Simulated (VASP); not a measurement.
A convergence study with VASP on Tc (hcp): one setting is varied, all else stays as given below, so the limit is that of these other settings.

```
Tc
1.0
    1.37000    -2.37291     0.00000
    1.37000     2.37291     0.00000
    0.00000     0.00000     4.39000
Tc
2
Cartesian
  1.37000   0.79097   1.09750
  1.37000  -0.79097   3.29250
```

The numbers are results of PBE GGA, VASP's PBE PAW potentials (set 64) (plane waves; VASP), not measurements. The tightest run used: 550 eV cut-off, 21×21×11 Monkhorst-Pack mesh, first-order Methfessel-Paxton smearing of 0.10 eV, potentials Tc_pv.

Q: The settings run are 1×1×1 mesh; 2×2×1 mesh; 3×3×2 mesh; 4×4×2 mesh; 5×5×3 mesh; 6×6×3 mesh; 7×7×4 mesh; 8×8×4 mesh; 9×9×5 mesh; 10×10×5 mesh; 11×11×6 mesh; 12×12×6 mesh; 13×13×7 mesh; 14×14×7 mesh; 15×15×8 mesh; 16×16×8 mesh; 17×17×9 mesh; 18×18×10 mesh; 19×19×10 mesh; 20×20×11 mesh; 21×21×11 mesh. From which on does the energy per atom stay within 0.01 eV/atom of the tightest run?

A: From 9×9×5 mesh on: it is off by 0.0058 there and by no more than 0.01 in any finer run, while 8×8×4 mesh is off by 0.0106.
```csv
setting,E (eV/atom),pressure (GPa),irreducible k-points,difference judged (eV/atom)
1×1×1 mesh,-7.5796,94.73,1,2.7705
2×2×1 mesh,-10.3343,9.71,2,0.0158
3×3×2 mesh,-9.9642,13.51,3,0.3859
4×4×2 mesh,-10.3453,3.08,6,0.0048
5×5×3 mesh,-10.4125,1.90,10,0.0624
6×6×3 mesh,-10.3896,2.24,24,0.0395
7×7×4 mesh,-10.3430,3.08,16,0.0071
8×8×4 mesh,-10.3395,3.37,40,0.0106
9×9×5 mesh,-10.3443,3.26,36,0.0058
10×10×5 mesh,-10.3571,2.95,90,0.0070
11×11×6 mesh,-10.3556,3.03,48,0.0055
12×12×6 mesh,-10.3546,3.09,126,0.0046
13×13×7 mesh,-10.3460,3.29,84,0.0041
14×14×7 mesh,-10.3471,3.10,224,0.0030
15×15×8 mesh,-10.3499,3.06,108,0.0002
16×16×8 mesh,-10.3507,3.04,288,0.0006
17×17×9 mesh,-10.3494,3.03,165,0.0007
18×18×10 mesh,-10.3484,3.06,450,0.0017
19×19×10 mesh,-10.3482,3.06,200,0.0019
20×20×11 mesh,-10.3495,2.99,660,0.0006
21×21×11 mesh,-10.3501,2.99,288,0.0000
```

Left out are rungs that failed or repeat a setting and relaxations that didn't move; long series are thinned to 24 rows.

The compound is Tc in the hcp structure. The cell was not relaxed at this level.
